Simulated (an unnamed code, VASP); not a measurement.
**BiSb: VASP beside the unnamed code**

Contents of INCAR:

```
PREC = Accurate ; ENCUT = 500
EDIFF = 1E-6 ; ISMEAR = 0
SIGMA = 0.05 ; LREAL = False
LASPH = True ; NELM = 120
ALGO = Normal ; ISIF = 2
LWAVE = False ; LCHARG = False
GGA = PS ; NBANDS = 17
GGA_COMPAT = False
```

The input KPOINTS:

```
Automatic mesh
0
Gamma
  6 6 6
```

The input POSCAR:

```
BiSb
1.0
    0.0000000000      3.1502997201      3.1502997201
    3.1502997201      0.0000000000      3.1502997201
    3.1502997201      3.1502997201      0.0000000000
Sb Bi
1 1
Direct
    0.0000000000      0.0000000000      0.0000000000
    0.5000000000      0.5000000000      0.5000000000
```

Input for the unnamed code:

```yaml
crystal:
  lattice:
    - [0.0, 3.1502997201, 3.1502997201]
    - [3.1502997201, 0.0, 3.1502997201]
    - [3.1502997201, 3.1502997201, 0.0]
  atoms:
    - { symbol: Sb, position: [0.0, 0.0, 0.0] }
    - { symbol: Bi, position: [0.5, 0.5, 0.5] }
basis:
  ecutwfc: 420
kpoints:
  mp_grid: { grid: [6, 6, 6] }
hamiltonian:
  xc: pbesol
scf:
  occupations: { method: gaussian, width: 0.05 }
output:
  forces: true
  stress: true
  eigenvalues: true
```

Alike in both runs: task single point; functional PBEsol; k mesh 6 × 6 × 6; occupations gaussian, width 0.05 eV; no spin polarisation.

```csv
,VASP,unnamed code
version,VASP 6.6.1,unnamed code
potentials or method,"VASP PAW PBE potentials, release 64 (Sb, Bi_d), cutoff 500 eV","scalar-relativistic, plane waves, PAW"
valence electrons in the cell,20,30
```

|  | VASP | unnamed code | unnamed code less VASP |
| --- | --- | --- | --- |
| gap on the k mesh at the Fermi level (eV) | none | none | - |
| pressure (GPa) | 0.0 | 0.0 | +0.01 |

VASP's potentials were made for PBE, not for PBEsol. A gap of «none» marks a metal or a gap that the smearing closes. VASP's potentials hold 20 valence electrons a cell and the unnamed code's 30, so a difference there can come from the potentials and not from the codes.

Spin-orbit coupling is off throughout.

How long it took:

|  | VASP | unnamed code |
| --- | --- | --- |
| wall time | not given | 1.3 s |
| run on | 1 core | 1 thread |
| processor | Intel Xeon 6975P-C (Granite Rapids) | Intel Xeon Platinum 8375C (Ice Lake) |
| launch command | `mpirun -np 1 vasp_std > vasp.out` | `dft run input.yaml --threads 1 --pin off --max-ram 1228MiB --backend cpu --events-out ev --progress --plain --runs-dir out` |

Each run was timed once on a shared host, so it is rough. A time includes anything else that the run computed. The unnamed code was a development build. These times show the scale of the cost.
